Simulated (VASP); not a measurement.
Here is the system:

```
AlC63
1.0
    7.14656     0.00000     0.00000
    0.00000     7.14656     0.00000
    0.00000     0.00000     7.14656
C Al
63 1
Direct
  0.50000   0.00000   0.00000
  0.62500   0.12500   0.12500
  0.75000   0.25000   0.00000
  0.87500   0.37500   0.12500
  0.75000   0.00000   0.25000
  0.87500   0.12500   0.37500
  0.00000   0.00000   0.00000
  0.12500   0.12500   0.12500
  0.25000   0.25000   0.00000
  0.37883   0.37568   0.12021
  0.50000   0.50000   0.00000
  0.62804   0.61821   0.12518
  0.75000   0.75000   0.00000
  0.87500   0.87500   0.12500
  0.25000   0.00000   0.25000
  0.37977   0.12648   0.37437
  0.50284   0.25689   0.25192
  0.61825   0.36995   0.37704
  0.74306   0.49400   0.25096
  0.87737   0.62987   0.37156
  0.50000   0.00000   0.50000
  0.63193   0.11939   0.62916
  0.74404   0.24695   0.49419
  0.88074   0.37812   0.62899
  0.75000   0.00000   0.75000
  0.87500   0.12500   0.87500
  0.00000   0.50000   0.00000
  0.12500   0.62500   0.12500
  0.25000   0.75000   0.00000
  0.37500   0.87500   0.12500
  0.00000   0.25000   0.25000
  0.12594   0.37515   0.37509
  0.24943   0.50061   0.25107
  0.36849   0.62077   0.37168
  0.50209   0.75670   0.25303
  0.62767   0.87469   0.37694
  0.00000   0.00000   0.50000
  0.12500   0.12500   0.62500
  0.24331   0.24455   0.49643
  0.37997   0.36814   0.61974
  0.62900   0.62082   0.62419
  0.75455   0.74935   0.50148
  0.87500   0.87500   0.62500
  0.25000   0.00000   0.75000
  0.37500   0.12500   0.87500
  0.50564   0.25027   0.75613
  0.62480   0.37055   0.87043
  0.74728   0.49633   0.74862
  0.87500   0.62500   0.87500
  0.00000   0.75000   0.25000
  0.12500   0.87500   0.37500
  0.00000   0.50000   0.50000
  0.11823   0.63087   0.62143
  0.24605   0.74825   0.49908
  0.37062   0.87265   0.62868
  0.00000   0.25000   0.75000
  0.12500   0.37500   0.87500
  0.24367   0.49710   0.74365
  0.38080   0.62549   0.87530
  0.50527   0.75571   0.74933
  0.62500   0.87500   0.87500
  0.00000   0.75000   0.75000
  0.12500   0.87500   0.87500
  0.49707   0.50056   0.49459
```
Cell charge -2.

All values below come from PBE GGA, VASP's PBE PAW potentials (set 64) (plane waves; VASP). Run with PREC = Normal, LREAL = Auto, ISYM = 0, NELECT = 257.0, EDIFF = 1E-5, 400 eV cut-off, 1×1×1 Γ-centred mesh, Gaussian smearing of 0.050 eV, potentials C Al. Starting moments (MAGMOM): 64*0.0156. The cell's moment is fixed (NUPDOWN = 1).

At this cut-off the stress carries a Pulay error, which pulls relaxed volumes low. The cell is charged, with a uniform compensating background. The supercell is sampled at Γ alone, which is coarse: total energies, pressure and levels can be off, energies of defects by several tenths of an eV.

Q: The ions are relaxed. Predict the relaxed structure.

A: 
```
AlC63
1.0
    7.14656     0.00000     0.00000
    0.00000     7.14656     0.00000
    0.00000     0.00000     7.14656
C Al
63 1
Direct
  0.50007   0.99959   0.99973
  0.62467   0.12157   0.12170
  0.75004   0.24851   0.99812
  0.87822   0.37628   0.12236
  0.75006   0.99803   0.24862
  0.87825   0.12231   0.37637
  0.00008   0.99952   0.99964
  0.12655   0.12403   0.12417
  0.25012   0.24849   0.00130
  0.37536   0.37410   0.12445
  0.50007   0.49956   0.99977
  0.62480   0.62509   0.12439
  0.75004   0.75066   0.00123
  0.87358   0.87505   0.12416
  0.25007   0.00116   0.24866
  0.37534   0.12427   0.37426
  0.50311   0.24531   0.24549
  0.64460   0.35601   0.35610
  0.75528   0.49552   0.24538
  0.87596   0.62433   0.37503
  0.50006   0.99960   0.49970
  0.62478   0.12431   0.62516
  0.75528   0.24531   0.49557
  0.87597   0.37490   0.62438
  0.75002   0.00118   0.75072
  0.87358   0.12406   0.87516
  0.00008   0.49958   0.99964
  0.12192   0.62285   0.12239
  0.25009   0.75063   0.99814
  0.37544   0.87764   0.12167
  0.00056   0.24997   0.25006
  0.12419   0.37488   0.37501
  0.24489   0.50372   0.24542
  0.35562   0.64324   0.35609
  0.49706   0.75390   0.24543
  0.62477   0.87497   0.37421
  0.00008   0.99960   0.49967
  0.12194   0.12229   0.62298
  0.24490   0.24526   0.50383
  0.35564   0.35598   0.64332
  0.64446   0.64329   0.64329
  0.75522   0.75398   0.50381
  0.87821   0.87693   0.62295
  0.25012   0.99802   0.75075
  0.37550   0.12154   0.87775
  0.49706   0.24532   0.75397
  0.62477   0.37414   0.87504
  0.75521   0.50379   0.75398
  0.87823   0.62291   0.87694
  0.99961   0.74919   0.25008
  0.12192   0.87690   0.37638
  0.00009   0.49961   0.49970
  0.12423   0.62428   0.62438
  0.24491   0.75392   0.49556
  0.37536   0.87495   0.62518
  0.99961   0.24995   0.74929
  0.12196   0.37623   0.87700
  0.24492   0.49542   0.75402
  0.37534   0.62503   0.87508
  0.50304   0.75390   0.75401
  0.62464   0.87766   0.87773
  0.00053   0.74920   0.74922
  0.12657   0.87505   0.87514
  0.50009   0.49962   0.49974
```
Cell charge -2. The cell ends with 1.00 μB, on the first 30 sites 0.01 0.01 0.01 0.01 0.01 0.01 0.00 0.01 0.01 0.01 0.00 0.01 0.01 0.01 0.01 0.01 0.00 0.00 0.01 0.01 0.00 0.01 0.01 0.01 0.01 0.01 0.00 0.01 0.01 0.01 μB.

Q: How much energy does the relaxation gain?

A: The energy (σ→0) changes by -132.5 meV/atom, in 18 ionic steps.

```
step  E(σ→0) (eV)  max force (eV/Å)  pressure (GPa)  volume (Å³)
----  -----------  ----------------  --------------  -----------
1       -530.6239            17.603           29.74       365.00
2       -517.2794            11.336           32.08       365.00
3       -538.0741             2.824           24.31       365.00
4       -538.0895             2.676           24.36       365.00
5       -537.8415             3.667           25.58       365.00
6       -538.9479             1.062           24.38       365.00
7       -538.9994             1.582           24.49       365.00
8       -539.0620             0.431           24.40       365.00
9       -539.0834             0.243           24.36       365.00
10      -539.0858             0.164           24.36       365.00
11      -539.0942             0.116           24.40       365.00
12      -539.0944             0.123           24.41       365.00
13      -539.0998             0.101           24.40       365.00
14      -539.0998             0.096           24.40       365.00
15      -539.1012             0.066           24.38       365.00
16      -539.1013             0.044           24.38       365.00
17      -539.1017             0.031           24.39       365.00
18      -539.1017             0.023           24.39       365.00
```

The cell is a supercell with a defect, built from C (diamond): Al_C, charge -2.
